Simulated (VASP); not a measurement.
Energy against volume of VN (rock salt). All values below come from MS2 meta-GGA, VASP's PBE PAW potentials (set 64) (plane waves; VASP 6.6.1). Settings: 520 eV cut-off, 15×15×15 Γ-centred mesh, first-order Methfessel-Paxton smearing of 0.10 eV, potentials V_sv N.

| V (Å³/atom) | E (eV/atom) |
|---|---|
| 8.373 | -12.90768 |
| 8.632 | -12.91626 |
| 8.891 | -12.90844 |
| 9.150 | -12.88638 |

Task: Fit these four points and predict the energy of the run at 8.114 Å³/atom.

Result: A cubic in V^(−2/3), the third-order Birch-Murnaghan form, passes through the four points with V0 = 8.63 Å³/atom and B0 = 338 GPa, and gives -12.8802 eV/atom there. The run gave -12.8802 eV/atom, -0.0 meV/atom from the fit; all five points give B0 = 338 GPa.

The compound is VN in the rock salt structure, which distorts at low temperature. It was relaxed first. The run is not spin-polarised, so no magnetic state was tried.
